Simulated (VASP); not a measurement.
Computed with PBE GGA, VASP's PBE PAW potentials (set 64) (plane waves; VASP).

VASP input:

### POSCAR
```
Mg2Sn
4.7800420
  0.0000000000   0.7071067576   0.7071067576
  0.7071067576   0.0000000000   0.7071067576
  0.7071067576   0.7071067576   0.0000000000
Mg Sn
2 1
Cartesian
  0.3535533788   0.3535533788   0.3535533788
  1.0606601365   1.0606601365   1.0606601365
  0.0000000000   0.0000000000   0.0000000000
```

INCAR:
```
ISMEAR  =  2
LMAXMIX  =  4
LREAL  =  F   ! projection in real space or not
SYSTEM  =  Mg2Sn
ISIF  =  2   ! forces and stress, cell fixed
SIGMA  =  0.3
LWAVE  =  F
GGA  =  PE
PREC  =  Accurate
NELM  =  100   ! most electronic steps
LASPH  =  T   ! aspherical one-centre terms
ENCUT  =  400
ALGO  =  Normal   ! blocked Davidson
LCHARG  =  F
EDIFF  =  1E-6
```

File KPOINTS:
```
K-points
0
Gamma
 6 6 6
0 0 0
```

POTCAR, in this order: Mg Sn_d (PBE.64 set). Program: vasp_std.

Output

OSZICAR:
```
       N       E                     dE             d eps       ncg     rms          rms(c)
DAV:   1     0.829336233698E+02    0.82934E+02   -0.76243E+03   416   0.118E+03
DAV:   2    -0.153858542908E+01   -0.84472E+02   -0.82133E+02   421   0.281E+02
DAV:   3    -0.755827718606E+01   -0.60197E+01   -0.60013E+01   546   0.805E+01
DAV:   4    -0.769490490921E+01   -0.13663E+00   -0.13661E+00   494   0.130E+01
DAV:   5    -0.770053653603E+01   -0.56316E-02   -0.56315E-02   579   0.246E+00    0.326E+00
DAV:   6    -0.746193288369E+01    0.23860E+00   -0.27011E-01   501   0.236E+00    0.184E+00
DAV:   7    -0.739772159228E+01    0.64211E-01   -0.21957E-01   486   0.317E+00    0.473E-01
DAV:   8    -0.739935401202E+01   -0.16324E-02   -0.14609E-02   491   0.163E+00    0.174E-01
DAV:   9    -0.739965549305E+01   -0.30148E-03   -0.95371E-04   496   0.416E-01    0.276E-02
DAV:  10    -0.739967362301E+01   -0.18130E-04   -0.78655E-05   479   0.592E-02    0.115E-02
DAV:  11    -0.739968836662E+01   -0.14744E-04   -0.32912E-05   474   0.480E-02    0.619E-03
DAV:  12    -0.739968841125E+01   -0.44623E-07   -0.38387E-07   368   0.829E-03
   1 F= -.73996884E+01 E0= -.74014246E+01  d E =0.694493E-02
```

**OUTCAR**
```
------------------------ aborting loop because EDIFF is reached ----------------------------------------
  FORCE on cell =-STRESS in cart. coord.  units (eV):
  Direction    XX          YY          ZZ          XY          YZ          ZX
  --------------------------------------------------------------------------------------
  Total        0.4401644      0.4401644      0.4401644      0.0000000     -0.0000000      0.0000000
  in kB        9.1315695      9.1315695      9.1315695      0.0000000     -0.0000000      0.0000000
  external PRESSURE =       9.1315695 kB  Pullay stress =       0.0000000 kB
  volume of cell :       77.23
      direct lattice vectors                 reciprocal lattice vectors
     0.000000000  3.380000000  3.380000000    -0.147928994  0.147928994  0.147928994
     3.380000000  0.000000000  3.380000000     0.147928994 -0.147928994  0.147928994
     3.380000000  3.380000000  0.000000000     0.147928994  0.147928994 -0.147928994
  FREE ENERGIE OF THE ION-ELECTRON SYSTEM (eV)
  ---------------------------------------------------
  free  energy   TOTEN  =        -7.3996884112 eV

  energy  without entropy=       -7.4066333439  energy(sigma->0) =       -7.40142464
```
(Selected blocks of OUTCAR.)

**OUTCAR**
```
 val. band max:        4.1277414820   @ k =   0.5000   0.5000   0.0000

 cond. band min:       4.2960471263   @ k =   0.0000   0.0000   0.0000


 Fermi energy:         4.2237710147

 k-point     1 :       0.0000    0.0000    0.0000
  band No.  band energies     occupation
      1     -16.6630      2.00000
      2     -16.6630      2.00000
      3     -16.6630      2.00000
      4     -16.6244      2.00000
      5     -16.6244      2.00000
      6      -4.8166      2.00000
      7       4.2960      0.51259
      8       4.2960      0.51258
      9       4.2960      0.51258
     10       5.7159      0.00000
     11       6.4317      0.00000
     12       6.4317      0.00000
     13       6.4317      0.00000

 k-point     2 :       0.1667    0.0000    0.0000
  band No.  band energies     occupation
      1     -16.6628      2.00000
      2     -16.6622      2.00000
      3     -16.6622      2.00000
      4     -16.6243      2.00000
      5     -16.6243      2.00000
      6      -4.5934      2.00000
      7       2.4406      2.00000
      8       3.9941      2.07123
      9       3.9941      2.07123
     10       5.6528      0.00000
     11       6.8606      0.00000
     12       6.8606      0.00000
     13       7.7188      0.00000

 k-point     3 :       0.3333    0.0000    0.0000
  band No.  band energies     occupation
      1     -16.6625      2.00000
      2     -16.6605      2.00000
      3     -16.6605      2.00000
      4     -16.6240      2.00000
      5     -16.6240      2.00000
      6      -4.0030      2.00000
      7       0.4199      2.00000
      8       3.6051      1.99023
      9       3.6051      1.99023
     10       5.1304      0.00054
     11       6.7389      0.00000
     12       6.7389      0.00000
     13       8.5442      0.00000

 k-point     4 :       0.5000    0.0000    0.0000
  band No.  band energies     occupation
      1     -16.6623      2.00000
      2     -16.6597      2.00000
      3     -16.6597      2.00000
...
```

Unless said otherwise, spin-orbit coupling is left out, though it shifts the bands of the heavy elements here.

The compound is Mg2Sn in the antifluorite structure. The cell was not relaxed at this level. The run is one of a series of settings (ISMEAR = 2, SIGMA = 0.3 against the base run), some of them coarse on purpose.
